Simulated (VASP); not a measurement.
A convergence study with VASP on CdS (zinc blende): a few settings are varied, all else stays as given below, so the limit is that of these other settings. The cell's lengths are 1 % over those of the tabulated start and one atom is moved, so it is off equilibrium.

```xyz
2
Lattice="0.0000 2.9391 2.9391 2.9391 0.0000 2.9391 2.9391 2.9391 0.0000" Properties=species:S:1:pos:R:3 pbc="T T T"
Cd     0.0000     0.0000     0.0000
S      1.5301     1.4695     1.4695
```

These are PBE GGA, VASP's PBE PAW potentials (set 64) (plane waves; VASP) values and carry that method's errors. The last row used: LREAL = Auto, 600 eV cut-off, 7×7×7 Γ-centred mesh, Gaussian smearing of 0.050 eV, potentials Cd S.

Gaps are read on the run's mesh, which can miss a band edge.

```json
[
 {"setting": "ENCUT = 300, LREAL = .FALSE., PREC = Normal", "E (eV/atom)": "?", "pressure (GPa)": "?", "gap on the mesh (eV)": "1.079", "plane waves": "612"},
 {"setting": "ENCUT = 400, LREAL = .FALSE., PREC = Normal", "E (eV/atom)": "-3.0636", "pressure (GPa)": "1.41", "gap on the mesh (eV)": "1.084", "plane waves": "941"},
 {"setting": "ENCUT = 500, LREAL = .FALSE., PREC = Normal", "E (eV/atom)": "-3.0649", "pressure (GPa)": "1.80", "gap on the mesh (eV)": "1.086", "plane waves": "1308"},
 {"setting": "ENCUT = 600, LREAL = .FALSE., PREC = Normal", "E (eV/atom)": "-3.0649", "pressure (GPa)": "1.77", "gap on the mesh (eV)": "1.086", "plane waves": "1720"},
 {"setting": "ENCUT = 500, LREAL = .FALSE., PREC = Accurate", "E (eV/atom)": "-3.0649", "pressure (GPa)": "1.80", "gap on the mesh (eV)": "1.086", "plane waves": "1308"},
 {"setting": "ENCUT = 600, LREAL = .FALSE., PREC = Accurate", "E (eV/atom)": "-3.0649", "pressure (GPa)": "1.77", "gap on the mesh (eV)": "1.086", "plane waves": "1720"},
 {"setting": "ENCUT = 300, LREAL = Auto, PREC = Normal", "E (eV/atom)": "-3.0624", "pressure (GPa)": "1.72", "gap on the mesh (eV)": "1.079", "plane waves": "612"},
 {"setting": "ENCUT = 400, LREAL = Auto, PREC = Normal", "E (eV/atom)": "-3.0635", "pressure (GPa)": "1.53", "gap on the mesh (eV)": "1.084", "plane waves": "941"},
 {"setting": "ENCUT = 500, LREAL = Auto, PREC = Normal", "E (eV/atom)": "-3.0653", "pressure (GPa)": "1.86", "gap on the mesh (eV)": "1.086", "plane waves": "1308"},
 {"setting": "ENCUT = 600, LREAL = Auto, PREC = Normal", "E (eV/atom)": "-3.0653", "pressure (GPa)": "?", "gap on the mesh (eV)": "1.086", "plane waves": "1720"},
 {"setting": "ENCUT = 300, LREAL = Auto, PREC = Accurate", "E (eV/atom)": "-3.0625", "pressure (GPa)": "1.68", "gap on the mesh (eV)": "1.079", "plane waves": "612"},
 {"setting": "ENCUT = 400, LREAL = Auto, PREC = Accurate", "E (eV/atom)": "-3.0642", "pressure (GPa)": "1.40", "gap on the mesh (eV)": "1.084", "plane waves": "941"},
 {"setting": "ENCUT = 500, LREAL = Auto, PREC = Accurate", "E (eV/atom)": "-3.0654", "pressure (GPa)": "1.80", "gap on the mesh (eV)": "1.086", "plane waves": "1308"},
 {"setting": "ENCUT = 600, LREAL = Auto, PREC = Accurate", "E (eV/atom)": "-3.0651", "pressure (GPa)": "1.80", "gap on the mesh (eV)": "1.086", "plane waves": "1720"}
]
```

Q: What belongs in the gaps?

A: 
- ENCUT = 300, LREAL = .FALSE., PREC = Normal, E (eV/atom): -3.0618
- ENCUT = 300, LREAL = .FALSE., PREC = Normal, pressure (GPa): 1.69
- ENCUT = 600, LREAL = Auto, PREC = Normal, pressure (GPa): 1.75

Left out are rungs that failed or repeat a setting and relaxations that didn't move; long series are thinned to 24 rows.

The compound is CdS in the zinc blende structure, a metastable form; wurtzite is the usual one. The cell was not relaxed at this level, it is distorted from the ideal structure.
